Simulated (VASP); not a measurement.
These are PBEsol GGA, VASP's PBE PAW potentials (set 64) (plane waves; VASP 6.6.1) values and carry that method's errors.

VASP input:

**POSCAR**
```
SiC
1.0
  4.3600000000   0.0000000000   0.0000000000
  0.0000000000   3.0829860000   0.0000000000
  0.0000000000   0.0000000000   3.0829860000
Si C
2 2
direct
  0.0000000000   0.0000000000   0.0000000000
  0.5000000000   0.5000000000   0.5000000000
  0.2500000000   0.0000000000   0.5000000000
  0.7500000000   0.5000000000   0.0000000000
```

### INCAR
```
SYSTEM = SiC
PREC = Accurate
ENCUT = 620
EDIFF = 1E-6
NELM = 100
ALGO = Normal
LREAL = .FALSE.
LASPH = .TRUE.
ISMEAR = 0
SIGMA = 0.05
GGA = PS
LWAVE = .FALSE.
LCHARG = .FALSE.
IBRION = 2
ISIF = 3
NSW = 30
EDIFFG = -0.01
LATTICE_CONSTRAINTS = .FALSE. .FALSE. .TRUE.
```

**KPOINTS**
```
Automatic
0
Gamma
  5 7 7
0 0 0
```

POTCAR, in this order: Si C (PBE.64 set). Program: vasp_std.

The run wrote:

### OUTCAR
```
 ion  position               nearest neighbor table
   1  0.000  0.000  0.000-   3 1.89   4 1.89   3 1.89   4 1.89   2 3.08   2 3.08   2 3.08   2 3.08
                             2 3.08   2 3.08   2 3.08   2 3.08
   2  0.500  0.500  0.500-   3 1.89   4 1.89   4 1.89   3 1.89   1 3.08   1 3.08   1 3.08   1 3.08
                             1 3.08   1 3.08   1 3.08   1 3.08
   3  0.250  0.000  0.500-   1 1.89   2 1.89   1 1.89   2 1.89
   4  0.750  0.500  0.000-   1 1.89   2 1.89   2 1.89   1 1.89
  LATTYP: Found a simple tetragonal cell.
 ALAT       =     3.0829860000
 C/A-ratio  =     1.4142133633
 Subroutine PRICEL returns following result:
  LATTYP: Found a face centered cubic cell.
 ALAT       =     4.3600003069
 Subroutine GETGRP returns: Found  8 space group operations
The static configuration has the point symmetry D_2d.
The dynamic configuration has the point symmetry D_2d.
 Subroutine INISYM returns: Found  8 space group operations
 Subroutine IBZKPT returns following result:
 Found     30 irreducible k-points:

 Following reciprocal coordinates:
            Coordinates               Weight
  0.000000  0.000000  0.000000      1.000000
  0.200000  0.000000  0.000000      2.000000
  0.400000  0.000000  0.000000      2.000000
...
```

OSZICAR:
```
       N       E                     dE             d eps       ncg     rms          rms(c)
DAV:   1     0.413769953316E+02    0.41377E+02   -0.82436E+03   720   0.136E+03
DAV:   2    -0.321055724272E+02   -0.73483E+02   -0.67955E+02  1040   0.202E+02
DAV:   3    -0.353800228013E+02   -0.32745E+01   -0.32564E+01   936   0.427E+01
DAV:   4    -0.354176819974E+02   -0.37659E-01   -0.37626E-01   888   0.532E+00
DAV:   5    -0.354183252946E+02   -0.64330E-03   -0.64315E-03   904   0.655E-01    0.123E+01
DAV:   6    -0.319779410611E+02    0.34404E+01   -0.98590E+00   892   0.200E+01    0.563E+00
DAV:   7    -0.318609470466E+02    0.11699E+00   -0.94233E-01   940   0.643E+00    0.239E+00
DAV:   8    -0.318334097919E+02    0.27537E-01   -0.57878E-02   840   0.173E+00    0.507E-01
DAV:   9    -0.318310008914E+02    0.24089E-02   -0.73695E-03   860   0.613E-01    0.125E-01
DAV:  10    -0.318311014633E+02   -0.10057E-03   -0.49045E-04   872   0.169E-01    0.558E-02
DAV:  11    -0.318311019889E+02   -0.52555E-06   -0.38220E-05   912   0.543E-02    0.128E-02
DAV:  12    -0.318311024122E+02   -0.42338E-06   -0.25949E-06   792   0.118E-02
   1 F= -.31831102E+02 E0= -.31831102E+02  d E =-.318311E+02
       N       E                     dE             d eps       ncg     rms          rms(c)
DAV:   1    -0.318318192929E+02   -0.71730E-03   -0.13686E-03   888   0.327E-01    0.217E-02
DAV:   2    -0.318318161201E+02    0.31729E-05   -0.55189E-05   868   0.592E-02    0.122E-02
DAV:   3    -0.318318125244E+02    0.35956E-05   -0.52231E-06   908   0.164E-02    0.209E-03
DAV:   4    -0.318318122346E+02    0.28983E-06   -0.39976E-07   508   0.475E-03
   2 F= -.31831812E+02 E0= -.31831812E+02  d E =-.709822E-03
```

File OUTCAR:
```
------------------------ aborting loop because EDIFF is reached ----------------------------------------
  FORCE on cell =-STRESS in cart. coord.  units (eV):
  Direction    XX          YY          ZZ          XY          YZ          ZX
  --------------------------------------------------------------------------------------
  Total       -0.0426766     -0.0202651     -0.0202323      0.0000000      0.0000000      0.0000000
  in kB       -1.6512870     -0.7841174     -0.7828480      0.0000000      0.0000000      0.0000000
  external PRESSURE =      -1.0727508 kB  Pullay stress =       0.0000000 kB
  volume of cell :       41.41
      direct lattice vectors                 reciprocal lattice vectors
     4.360000000  0.000000000  0.000000000     0.229357798  0.000000000  0.000000000
     0.000000000  3.082986000  0.000000000     0.000000000  0.324360863  0.000000000
     0.000000000  0.000000000  3.080489407     0.000000000  0.000000000  0.324623743
  FREE ENERGIE OF THE ION-ELECTRON SYSTEM (eV)
  ---------------------------------------------------
  free  energy   TOTEN  =       -31.8318122346 eV

  energy  without entropy=      -31.8318122346  energy(sigma->0) =      -31.83181223

 reached required accuracy - stopping structural energy minimisation
```
(Selected blocks of OUTCAR.)

**CONTCAR**
```
SiC
   1.00000000000000
     4.3600000000000003    0.0000000000000000    0.0000000000000000
     0.0000000000000000    3.0829860000000000    0.0000000000000000
     0.0000000000000000    0.0000000000000000    3.0804894068354947
  Si              C
     2     2
Direct
     0.0000000000000000    0.0000000000000000    0.0000000000000000
     0.5000000000000000    0.5000000000000000    0.5000000000000000
     0.2500000000000000    1.0000000000000000    0.5000000000000000
     0.7500000000000000    0.5000000000000000    1.0000000000000000
```

The compound is SiC in the zinc blende structure. This is a bulk cell without vacuum that stands for a (110) film: the first two lattice lengths are held at those of the cubic crystal with a = 4.36 Å (strain 0 %), and only the third may relax. The run kept using the tetragonal symmetry of the starting cell, which the final cell no longer has. The YY and ZZ stresses therefore come out nearly equal although the two lengths differ, and the small changes in the third length and in the energy are not reliable.
